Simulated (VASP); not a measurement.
# ThS (Pm-3m) in VASP: notebook

The runs below take ThS through single point, with PBEsol.

Program: VASP 6.6.1. These are calculated values, not measurements. Logs are shortened: lines on timing, memory, paths and dates and some standing lists are left out, and cuts for length are marked.

**1. Starting point**

It takes space group Pm-3m (No. 221, cubic). Conventional cell: a = 3.505 Å, b = 3.505 Å, c = 3.505 Å, α = 90.00°, β = 90.00°, γ = 90.00°. Around Th (site symmetry m-3m) lie 8 S at 3.04 Å. S (site symmetry m-3m) is surrounded by 8 Th at 3.04 Å.

The cell comes from a database or a generator and needn't be the stable form of this composition.

**2. Single point, PBEsol**

INCAR reads:

```
SYSTEM = ThS
ALGO = Normal ; EDIFF = 1E-6
ENCUT = 520 ; GGA = PS
ISIF = 2 ; ISMEAR = 0
LASPH = .True. ; LCHARG = .False.
LREAL = .False. ; LWAVE = .False.
NBANDS = 16 ; NELM = 100
PREC = Accurate ; SIGMA = 0.05
```

KPOINTS reads:

```
k-points
0
Gamma
  10 10 10
  0 0 0
```

POSCAR reads:

```
ThS
1.0
    3.5048308801      0.0000000000      0.0000000000
    0.0000000000      3.5048308801      0.0000000000
    0.0000000000      0.0000000000      3.5048308801
Th S
1 1
Direct
    0.0000000000      0.0000000000      0.0000000000
    0.5000000000      0.5000000000      0.5000000000
```

Potentials or basis: VASP PAW PBE potentials, release 64 (Th, S).

On the command line:

```console
> cat potpaw_PBE.64/Th/POTCAR potpaw_PBE.64/S/POTCAR > POTCAR
> mpirun -np 1 vasp_std > vasp.out
```

OUTCAR:

```text
SYSTEM = ThS
   EDIFF = 1E-6
   ENCUT = 520
   GGA = PS
   ISIF = 2
   ISMEAR = 0
   LASPH = .True.
   LREAL = .False.
   NELM = 100
   PREC = Accurate

 ion  position               nearest neighbor table
   1  0.000  0.000  0.000-   2 3.04   2 3.04   2 3.04   2 3.04   2 3.04   2 3.04   2 3.04   2 3.04

   2  0.500  0.500  0.500-   1 3.04   1 3.04   1 3.04   1 3.04   1 3.04   1 3.04   1 3.04   1 3.04

  LATTYP: Found a simple cubic cell.
 ALAT       =     3.5048308801

  Lattice vectors:

 A1 = (   3.5048308801,   0.0000000000,   0.0000000000)
 A2 = (   0.0000000000,   3.5048308801,   0.0000000000)
 A3 = (   0.0000000000,   0.0000000000,   3.5048308801)

Analysis of symmetry for initial positions (statically):
=====================================================================
 Subroutine PRICEL returns:
 Original cell was already a primitive cell.

 Routine SETGRP: Setting up the symmetry group for a
 simple cubic supercell.

 Subroutine GETGRP returns: Found 48 space group operations
 (whereof 48 operations were pure point group operations)
 out of a pool of 48 trial point group operations.

The static configuration has the point symmetry O_h .

Analysis of symmetry for dynamics (positions and initial velocities):
=====================================================================
 Subroutine PRICEL returns:
 Original cell was already a primitive cell.

 Routine SETGRP: Setting up the symmetry group for a
 simple cubic supercell.

 Subroutine GETGRP returns: Found 48 space group operations
 (whereof 48 operations were pure point group operations)
 out of a pool of 48 trial point group operations.

The dynamic configuration has the point symmetry O_h .

 Subroutine INISYM returns: Found 48 space group operations
 (whereof 48 operations are pure point group operations),
 and found     1 'primitive' translations

----------------------------------------------------------------------------------------

                                     Primitive cell

  volume of cell :      43.0528

  direct lattice vectors                    reciprocal lattice vectors
     3.504830880  0.000000000  0.000000000     0.285320472  0.000000000  0.000000000
     0.000000000  3.504830880  0.000000000     0.000000000  0.285320472  0.000000000
     0.000000000  0.000000000  3.504830880     0.000000000  0.000000000  0.285320472

  length of vectors
     3.504830880  3.504830880  3.504830880     0.285320472  0.285320472  0.285320472

  position of ions in fractional coordinates (direct lattice)
     0.000000000  0.000000000  0.000000000
     0.500000000  0.500000000  0.500000000

  ion indices of the primitive-cell ions
   primitive index   ion index
                 1           1
                 2           2

----------------------------------------------------------------------------------------

 KPOINTS: k-points

Automatic generation of k-mesh.
 Grid dimensions read from file:
 generate k-points for:   10   10   10

 Generating k-lattice:

  Cartesian coordinates                     Fractional coordinates (reciprocal lattice)
     0.028532047  0.000000000  0.000000000     0.100000000  0.000000000  0.000000000
     0.000000000  0.028532047  0.000000000     0.000000000  0.100000000  0.000000000
     0.000000000  0.000000000  0.028532047     0.000000000  0.000000000  0.100000000

  Length of vectors
     0.028532047  0.028532047  0.028532047

  Shift w.r.t. Gamma in fractional coordinates (k-lattice)
     0.000000000  0.000000000  0.000000000

 Subroutine IBZKPT returns following result:
 ===========================================

 Found     56 irreducible k-points:

 Following reciprocal coordinates:
            Coordinates               Weight
  0.000000  0.000000  0.000000      1.000000
  0.100000  0.000000  0.000000      6.000000
  0.200000  0.000000  0.000000      6.000000
  0.300000  0.000000  0.000000      6.000000
  0.400000  0.000000  0.000000      6.000000
  0.500000  0.000000  0.000000      3.000000
[... 16 lines left out ...]
  0.200000  0.100000  0.100000     24.000000
  0.300000  0.100000  0.100000     24.000000
 [... further k-points ...]
   k-points           NKPTS =     56   k-points in BZ     NKDIM =     56   number of bands    NBANDS=     16
   number of dos      NEDOS =    301   number of ions     NIONS =      2
   total plane-waves  NPLWV =  21952
   dimension x,y,z NGX =    28 NGY =   28 NGZ =   28
   dimension x,y,z NGXF=    56 NGYF=   56 NGZF=   56
   ions per type =               1   1
   NGX,Y,Z   is equivalent  to a cutoff of  13.28, 13.28, 13.28 a.u.
   NGXF,Y,Z  is equivalent  to a cutoff of  26.56, 26.56, 26.56 a.u.
 SYSTEM =  ThS
   PREC   = accura    normal or accurate (medium, high low for compatibility)
   ISTART =      0    job   : 0-new  1-cont  2-samecut
   ICHARG =      2    charge: 1-file 2-atom 10-const
   ISPIN  =      1    spin polarized calculation?
   LNONCOLLINEAR =      F non collinear calculations
   LSORBIT =      F    spin-orbit coupling
   LASPH  =      T    aspherical Exc in radial PAW
   ENCUT  =  520.0 eV  38.22 Ry    6.18 a.u.   6.52  6.52  6.52*2*pi/ulx,y,z
   NELM   =    100;   NELMIN=  2; NELMDL= -5     # of ELM steps
   EDIFF  = 0.1E-05   stopping-criterion for ELM
   LREAL  =      F    real-space projection
   EDIFFG = 0.1E-04   stopping-criterion for IOM
   NSW    =      0    number of steps for IOM
   IBRION =     -1    ionic relax: 0-MD 1-quasi-New 2-CG
   NFREE  =      0    steps in history (QN), initial steepest desc. (CG)
   ISIF   =      2    stress and relaxation
   ISYM   =      2    0-nonsym 1-usesym 2-fastsym
   POTIM  = 0.5000    time-step for ionic-motion
   TEBEG  =    0.0;   TEEND  =   0.0 temperature during run
   PSTRESS=    0.0 pullay stress
   NELECT =      18.0000    total number of electrons
   NUPDOWN=      -1.0000    fix difference up-down
   EMIN   =  10.00;   EMAX   =-10.00  energy-range for DOS
   EFERMI =   0.00;   METHOD = LEGACY
   ISMEAR =     0;   SIGMA  =   0.05  broadening in eV -4-tet -1-fermi 0-gaus
   EFERMI_NEDOS =   21; number of points for ismear=-14 and -15
   IALGO  =     38    algorithm
   IMIX   =      4    mixing-type and parameters
     AMIX     =   0.40;   BMIX     =  1.00
     AMIX_MAG =   1.60;   BMIX_MAG =  1.00
  volume/ion in A,a.u.               =      21.53       145.27
  Fermi-wavevector in a.u.,A,eV,Ry     =   1.224142  2.313294 20.388664  1.498525
  Thomas-Fermi vector in A             =   2.359228
   LORBIT       =      0    0 simple, 1 ext, 2 COOP (PROOUT), +10 PAW based schemes
   GGA     = PS    functional components
   LHFCALC =     F    Hartree Fock is set to
   AEXX    =    0.0000 exact exchange contribution
   IVDW    =     0    specifies the selected vdW correction
   LEPSILON=     F    determine dielectric tensor
   LRPA    =     F    only Hartree local field effects (RPA)
 non-spin polarized calculation
 Gauss-broadening in eV      SIGMA  =   0.05
  energy-cutoff  :      520.00
  volume of cell :       43.05
 maximum number of plane-waves:      1189
 NGX is ok and might be reduce to    28
   NGX = 13   NGY = 13   NGZ = 13

 number of electron      17.9999998 magnetization

 Free energy of the ion-electron system (eV)
  ---------------------------------------------------
  ext. energy  EPLUGINS =         0.00000000
  ---------------------------------------------------
  free energy    TOTEN  =       -15.66178958 eV

  energy without entropy =      -15.66067744  energy(sigma->0) =      -15.66123351

 E-fermi :   9.8145     XC(G=0): -11.5446

 val. band max:        9.7863383295   @ k =   0.5000   0.2000   0.2000
 cond. band min:       9.8219797007   @ k =   0.3000   0.3000   0.2000
 fundamental gap:      0.0356413712
 Fermi energy:         9.8144932946

 k-point     1 :       0.0000    0.0000    0.0000
  band No.  band energies     occupation
      1     -30.3766      2.00000
      2      -7.7694      2.00000
      3      -7.7694      2.00000
      4      -7.7694      2.00000
      5      -5.3523      2.00000
      6       6.4774      2.00000
[... 8 lines left out ...]
     15      12.0651      0.00000
     16      12.8240      0.00000

 k-point     2 :       0.1000    0.0000    0.0000
  band No.  band energies     occupation
      1     -30.3668      2.00000
      2      -8.0783      2.00000
      3      -7.7488      2.00000
      4      -7.7488      2.00000
      5      -5.0803      2.00000
      6       5.7605      2.00000
[... 8 lines left out ...]
     15      11.9922      0.00000
     16      12.6883      0.00000

 k-point     3 :       0.2000    0.0000    0.0000
  band No.  band energies     occupation
      1     -30.3409      2.00000
      2      -8.7049      2.00000
      3      -7.6942      2.00000
      4      -7.6942      2.00000
      5      -4.5257      2.00000
      6       4.6020      2.00000
[... 8 lines left out ...]
     15      12.5270      0.00000
     16      12.6197      0.00000

 k-point     4 :       0.3000    0.0000    0.0000
  band No.  band energies     occupation
      1     -30.3087      2.00000
      2      -9.3083      2.00000
      3      -7.6252      2.00000
      4      -7.6252      2.00000
      5      -3.9545      2.00000
      6       3.4880      2.00000
[... 8 lines left out ...]
     15      12.4801      0.00000
     16      12.4801      0.00000
[... 324 lines left out ...]
 k-point    22 :       0.1000    0.1000    0.1000
  band No.  band energies     occupation
      1     -30.3473      2.00000
      2      -8.2134      2.00000
      3      -7.9030      2.00000
      4      -7.9030      2.00000
      5      -4.6657      2.00000
      6       5.3493      2.00000
[... 8 lines left out ...]
     15      12.3357      0.00000
     16      12.4796      0.00000

 k-point    23 :       0.2000    0.1000    0.1000
  band No.  band energies     occupation
      1     -30.3217      2.00000
      2      -8.6627      2.00000
      3      -7.9417      2.00000
      4      -7.8450      2.00000
      5      -4.2733      2.00000
      6       4.5426      2.00000
[... 8 lines left out ...]
     15      12.3271      0.00000
     16      12.5734      0.00000

 k-point    24 :       0.3000    0.1000    0.1000
  band No.  band energies     occupation
      1     -30.2898      2.00000
      2      -9.2197      2.00000
      3      -7.8542      2.00000
      4      -7.7717      2.00000
      5      -3.8909      2.00000
      6       3.6678      2.00000
[... 8 lines left out ...]
     15      12.2467      0.00000
     16      12.5054      0.00000

 [... further k-points ...]
[... 5 lines left out ...]
  --------------------------------------------------------------------------------------
  -------------------------------------------------------------------------------------
  Total       -0.4119280     -0.4119280     -0.4119280      0.0000000      0.0000000      0.0000000
  in kB      -15.3295957    -15.3295957    -15.3295957      0.0000000      0.0000000      0.0000000
  external PRESSURE =     -15.3295957 kB  Pullay stress =       0.0000000 kB

 VOLUME and BASIS-vectors are now :
 -----------------------------------------------------------------------------
  energy-cutoff  :      520.00
  volume of cell :       43.05
      direct lattice vectors                 reciprocal lattice vectors
     3.504830880  0.000000000  0.000000000     0.285320472  0.000000000  0.000000000
     0.000000000  3.504830880  0.000000000     0.000000000  0.285320472  0.000000000
     0.000000000  0.000000000  3.504830880     0.000000000  0.000000000  0.285320472

 POSITION                                       TOTAL-FORCE (eV/Angst)
 -----------------------------------------------------------------------------------
      0.00000      0.00000      0.00000         0.000000      0.000000      0.000000
      1.75242      1.75242      1.75242         0.000000      0.000000      0.000000
 -----------------------------------------------------------------------------------
    total drift:                               -0.000000      0.000000      0.000000

  FREE ENERGIE OF THE ION-ELECTRON SYSTEM (eV)
  ---------------------------------------------------
  free  energy   TOTEN  =       -15.6617895811 eV

  energy  without entropy=      -15.6606774380  energy(sigma->0) =      -15.66123351
```

It took 31 s on 1 thread of Intel Xeon Platinum 8488C (Sapphire Rapids), shared host; peak memory 0.19 GiB.

What came out:

```
Free energy            : -15.6618 eV
Pressure               : -1.5 GPa
Band gap on the k mesh : none (metal or under the smearing width)
```

Caveat: the PAW data sets were made with another functional, which shifts forces and pressure a little; spin-orbit coupling is left out, which moves the levels of the heavy elements.

**3. Single point, PBEsol**

This run uses another cell than the first one, of 21.60 Å³/atom, 1.003 times its volume.

INCAR reads:

```
SYSTEM = ThS
PREC = Accurate ; ENCUT = 520
EDIFF = 1E-6 ; ISMEAR = 0
SIGMA = 0.05 ; LREAL = .FALSE.
LASPH = .TRUE. ; NELM = 100
ALGO = Fast ; ISIF = 2
LWAVE = .FALSE. ; LCHARG = .TRUE.
GGA = PS ; LELF = .TRUE.
LVHAR = .TRUE. ; NBANDS = 16
```

KPOINTS reads:

```
regular mesh
0
G
  10 10 10
  0 0 0
```

POSCAR reads:

```
ThS
1.0
    3.5087002688      0.0000000000      0.0000000000
    0.0000000000      3.5087002688      0.0000000000
    0.0000000000      0.0000000000      3.5087002688
Th S
1 1
Direct
    0.0000000000      0.0000000000      0.0000000000
    0.5000000000      0.5000000000      0.5000000000
```

Potentials or basis: VASP PAW PBE potentials, release 64 (Th, S).

On the command line:

```console
> cat potpaw_PBE.64/Th/POTCAR potpaw_PBE.64/S/POTCAR > POTCAR
> mpirun -np 1 vasp_std > vasp.out
```

Run time: 61 s. Hardware: 1 thread of Intel Xeon Platinum 8488C (Sapphire Rapids), shared host; peak memory 0.19 GiB.

The run converged. Its results:

```
Free energy            : -15.6603 eV
Pressure               : -1.9 GPa
Band gap on the k mesh : none (metal or under the smearing width)
```

Levels at points of the mesh, in eV from the Fermi level:
| k point | band 7 | band 8 | band 9 | band 10 | band 11 | band 12 |
| --- | --- | --- | --- | --- | --- | --- |
| (0.00, 0.00, 0.00) | -3.33 | -3.33 | -2.82 | -2.82 | 1.24 | 1.44 |
| (0.50, 0.00, 0.00) | -4.30 | -4.30 | -1.45 | -0.21 | 1.16 | 1.45 |
| (0.50, 0.50, 0.00) | -4.82 | -3.55 | -1.96 | 0.47 | 0.99 | 0.99 |
| (0.50, 0.50, 0.50) | -7.20 | -7.20 | 1.67 | 1.67 | 1.67 | 2.31 |

Caveat: the PAW data sets were made with another functional, which shifts forces and pressure a little; spin-orbit coupling is left out, which moves the levels of the heavy elements.
